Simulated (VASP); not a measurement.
Input:

```
CsGeI3
1.0
    4.26033     2.45970     3.69713
   -4.26033     2.45970     3.69713
    0.00000    -4.91940     3.69713
I Cs Ge
3 1 1
Cartesian
 -2.09493   1.20951   7.41628
  0.00000  -2.41902   7.41628
  2.09493   1.20951   7.41628
  0.00000   0.00000   0.11631
  0.00000   0.00000   6.05135
```

All values below come from PBE GGA, VASP's PBE PAW potentials (set 64) (plane waves; VASP). Numerical set-up: 400 eV cut-off, Gaussian smearing of 0.050 eV, potentials I Cs_sv Ge_d.

Unless said otherwise, spin-orbit coupling is left out, though it shifts the bands of the heavy elements here.

Problem. Give the energies of bands 13 to 25 at the high-symmetry points, in eV from the valence-band maximum.

Solution. 
```json
[
 {"band": "13", "Γ": "-6.90", "T": "-8.21", "H2": "-8.20", "L": "-7.28", "S0": "-7.71", "F": "-7.71"},
 {"band": "14", "Γ": "-3.77", "T": "-2.69", "H2": "-2.69", "L": "-3.67", "S0": "-3.57", "F": "-3.57"},
 {"band": "15", "Γ": "-3.77", "T": "-2.56", "H2": "-2.56", "L": "-3.65", "S0": "-2.75", "F": "-2.75"},
 {"band": "16", "Γ": "-3.39", "T": "-2.56", "H2": "-2.55", "L": "-2.32", "S0": "-2.26", "F": "-2.26"},
 {"band": "17", "Γ": "-1.59", "T": "-1.96", "H2": "-1.97", "L": "-1.80", "S0": "-2.00", "F": "-2.00"},
 {"band": "18", "Γ": "-1.59", "T": "-1.96", "H2": "-1.97", "L": "-1.78", "S0": "-1.76", "F": "-1.75"},
 {"band": "19", "Γ": "-1.37", "T": "-0.89", "H2": "-0.90", "L": "-1.64", "S0": "-1.74", "F": "-1.75"},
 {"band": "20", "Γ": "-1.31", "T": "-0.88", "H2": "-0.89", "L": "-1.58", "S0": "-1.70", "F": "-1.70"},
 {"band": "21", "Γ": "-1.28", "T": "-0.88", "H2": "-0.88", "L": "-1.37", "S0": "-0.90", "F": "-0.90"},
 {"band": "22", "Γ": "-1.28", "T": "0.00", "H2": "-0.01", "L": "-0.97", "S0": "-0.45", "F": "-0.45"},
 {"band": "23", "Γ": "3.09", "T": "1.16", "H2": "1.16", "L": "1.96", "S0": "1.57", "F": "1.56"},
 {"band": "24", "Γ": "3.49", "T": "1.54", "H2": "1.55", "L": "3.99", "S0": "1.91", "F": "1.91"},
 {"band": "25", "Γ": "3.92", "T": "1.54", "H2": "1.57", "L": "4.66", "S0": "4.42", "F": "4.42"}
]
```

The gap is direct, 1.16 eV, from the valence maximum at T to the conduction minimum at T.

The structure comes from a measured CsGeI3 entry (R3m) of the Crystallography Open Database, whose conditions weren't checked. It was relaxed first, which changed the volume by +9 %.
